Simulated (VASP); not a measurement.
# Cs3AlF6 (P1) in VASP: a series of runs, part 2 of 2

VASP 6.6.1. The steps go on from the part before.

### Step 4. Single point, PBE

INCAR

```
SYSTEM = Cs3AlF6
PREC = Accurate
ENCUT = 520
EDIFF = 1E-6
ISMEAR = -1
SIGMA = 0.05
LREAL = .FALSE.
LASPH = .TRUE.
NELM = 100
ALGO = Fast
ISIF = 2
LWAVE = .FALSE.
LCHARG = .FALSE.
GGA = PE
NBANDS = 47
```

KPOINTS

```
regular mesh
0
G
  3 3 3
  0 0 0
```

POSCAR

```
Cs3AlF6
1.0
   -0.0430590000      4.5663020000      4.6449740000
    4.7192650000     -0.0241220000      4.6260370000
    4.6376510000      4.4657510000      0.0574920000
Cs Al F
3 1 6
Direct
    0.7370064289      0.7536034907      0.7592303048
    0.2643069325      0.2312200139      0.2368647993
    0.0025610064      0.9947991442      0.0092977008
    0.4882400993      0.5023986580      0.5110215770
    0.3124573824      0.6828013859      0.7008124199
    0.6978767199      0.2791064453      0.7244144924
    0.7002784812      0.2756171684      0.3123294174
    0.2889721747      0.7021468602      0.2993704681
    0.6795330570      0.6993594134      0.2994172291
    0.3050294305      0.2928001754      0.6859872902
```

Potentials or basis: VASP PAW PBE potentials, release 64 (Cs_sv, Al, F).

Run with:

```console
$ cat potpaw_PBE.64/Cs_sv/POTCAR potpaw_PBE.64/Al/POTCAR potpaw_PBE.64/F/POTCAR > POTCAR
$ mpirun -np 1 vasp_std > vasp.out
```

OUTCAR:

```text
SYSTEM = Cs3AlF6
   PREC = Accurate
   ENCUT = 520
   EDIFF = 1E-6
   ISMEAR = -1
   LREAL = .FALSE.
   LASPH = .TRUE.
   NELM = 100
   ISIF = 2
   GGA = PE

 ion  position               nearest neighbor table
   1  0.737  0.754  0.759-
   2  0.264  0.231  0.237-
   3  0.003  0.995  0.009-
   4  0.488  0.502  0.511-   5 1.74   9 1.79  10 1.82   8 1.86   6 1.92   7 2.00
   5  0.312  0.683  0.701-   4 1.74
   6  0.698  0.279  0.724-   4 1.92
   7  0.700  0.276  0.312-   4 2.00
   8  0.289  0.702  0.299-   4 1.86
   9  0.680  0.699  0.299-   4 1.79
  10  0.305  0.293  0.686-   4 1.82

  LATTYP: Found a triclinic cell.
 ALAT       =     6.5137356020
 B/A-ratio  =     2.4511211456
 C/A-ratio  =     1.0062895768
 COS(alpha) =     0.0009998123
 COS(beta)  =     0.5145593971
 COS(gamma) =     0.8083091387

  Lattice vectors:

 A1 = (   0.0430590000,  -4.5663020000,  -4.6449740000)
 A2 = (  -9.3138570000,  -9.0079310000,  -9.3285030000)
 A3 = (   4.6807100000,  -0.1005510000,  -4.5874820000)

Analysis of symmetry for initial positions (statically):
=====================================================================
 Subroutine PRICEL returns:
 Original cell was already a primitive cell.

 Routine SETGRP: Setting up the symmetry group for a
 triclinic supercell.

 Subroutine GETGRP returns: Found  1 space group operations
 (whereof  1 operations were pure point group operations)
 out of a pool of  2 trial point group operations.

The static configuration has the point symmetry C_1 .

Analysis of symmetry for dynamics (positions and initial velocities):
=====================================================================
[... 137 lines left out ...]
  Fermi-wavevector in a.u.,A,eV,Ry     =   1.172409  2.215532 18.701794  1.374543
  Thomas-Fermi vector in A             =   2.308838
   LORBIT       =      0    0 simple, 1 ext, 2 COOP (PROOUT), +10 PAW based schemes
   GGA     = PE    functional components
   LHFCALC =     F    Hartree Fock is set to
   AEXX    =    0.0000 exact exchange contribution
   IVDW    =     0    specifies the selected vdW correction
   LEPSILON=     F    determine dielectric tensor
   LRPA    =     F    only Hartree local field effects (RPA)
 non-spin polarized calculation
 RMM-DIIS sequential band-by-band and
  energy-cutoff  :      520.00
  volume of cell :      196.03
 maximum number of plane-waves:      5292
   NGX = 25   NGY = 25   NGZ = 23

 number of electron      71.9999996 magnetization

 Free energy of the ion-electron system (eV)
  ---------------------------------------------------
  ext. energy  EPLUGINS =         0.00000000
  ---------------------------------------------------
  free energy    TOTEN  =       -48.05002436 eV

  energy without entropy =      -48.05002436  energy(sigma->0) =      -48.05002436

 E-fermi :   0.0921     XC(G=0):  -8.9029

 val. band max:       -1.1000088527   @ k =  -0.3333   0.3333   0.3333
 cond. band min:       5.3935503344   @ k =   0.0000   0.0000   0.0000
 fundamental gap:      6.4935591871
 Fermi energy:         0.0920789689

 k-point     1 :       0.0000    0.0000    0.0000
  band No.  band energies     occupation
      1     -21.7892      2.00000
      2     -21.1834      2.00000
      3     -21.0921      2.00000
      4     -20.8686      2.00000
      5     -20.6680      2.00000
      6     -20.2640      2.00000
[... 689 lines left out ...]
     46       9.0086      0.00000
     47       9.1704      0.00000

------------------------ aborting loop because EDIFF is reached ----------------------------------------

  FORCE on cell =-STRESS in cart. coord.  units (eV):
  Direction    XX          YY          ZZ          XY          YZ          ZX
  --------------------------------------------------------------------------------------
  -------------------------------------------------------------------------------------
  Total        2.4896543      3.4713307      3.2921574      0.6773264      0.2775476     -1.2963063
  in kB       20.3483952     28.3718135     26.9073979      5.5359109      2.2684463    -10.5949457
  external PRESSURE =      25.2092022 kB  Pullay stress =       0.0000000 kB

 VOLUME and BASIS-vectors are now :
 -----------------------------------------------------------------------------
  energy-cutoff  :      520.00
  volume of cell :      196.03
      direct lattice vectors                 reciprocal lattice vectors
    -0.043059000  4.566302000  4.644974000    -0.105393369  0.108058842  0.108080812
     4.719265000 -0.024122000  4.626037000     0.104478479 -0.109903566  0.109010645
     4.637651000  4.465751000  0.057492000     0.108330756  0.112840953 -0.109925536

 POSITION                                       TOTAL-FORCE (eV/Angst)
 -----------------------------------------------------------------------------------
      7.04577      6.73775      6.95322        -0.055804      0.036383      0.000263
      2.17830      2.25911      2.31095         0.231413      0.053529     -0.003749
      4.73773      0.02922      4.61441        -0.185694     -0.267907     -0.111646
      4.71987      4.49943      4.62136        -2.038843      0.261136     -0.389189
      6.45899      4.53996      4.65031         1.029771      0.044200     -0.234173
      4.64671      6.41504      4.57442         0.090965     -1.089011      0.107804
      2.71903      4.58582      4.54575         0.842807     -0.179290      0.362335
      4.68955      2.63951      4.60764        -0.096670      0.766541     -0.013559
      4.65980      4.42321      6.40889        -0.204926      0.253069      0.302247
      4.55004      4.44924      2.81080         0.386980      0.121350     -0.020333
 -----------------------------------------------------------------------------------
    total drift:                               -0.000101      0.001078      0.000099

  FREE ENERGIE OF THE ION-ELECTRON SYSTEM (eV)
  ---------------------------------------------------
  free  energy   TOTEN  =       -48.0500243643 eV

  energy  without entropy=      -48.0500243642  energy(sigma->0) =      -48.05002436
```

stdout:

```text
POSCAR found type information on POSCAR CsAlF
 POSCAR found :  3 types and      10 ions
 scaLAPACK will be used
 LDA part: xc-table for (Slater+PW92), standard interpolation
 POSCAR, INCAR and KPOINTS ok, starting setup
 FFT: planning ... GRIDC
 FFT: planning ... GRID_SOFT
 FFT: planning ... GRID
 WAVECAR not read
 entering main loop
```

It took 1.8 min on 1 thread of Intel Xeon Platinum 8488C (Sapphire Rapids), shared host; peak memory 0.38 GiB.

Results:

| Quantity | Value |
| --- | --- |
| Free energy | -48.0500 eV |
| Pressure | 2.5 GPa |
| Largest force | 2.092 eV/Å |
| Band gap on the k mesh | 6.49 eV, indirect (least direct gap 6.51 eV) |

Forces in eV/Å, atoms in the order of the input:
```
Cs  -0.056  0.036  0.000
Cs   0.231  0.054 -0.004
Cs  -0.186 -0.268 -0.112
Al  -2.039  0.261 -0.389
F    1.030  0.044 -0.234
F    0.091 -1.089  0.108
F    0.843 -0.179  0.362
F   -0.097  0.767 -0.014
F   -0.205  0.253  0.302
F    0.387  0.121 -0.020
```

Caveat: spin-orbit coupling is left out, which moves the levels of the heavy elements; an odd mesh through Γ misses points on the zone boundary, where band edges often lie; forces of over 1 eV/Å show positions far from the minimum, so gaps and moduli don't describe the material at rest.
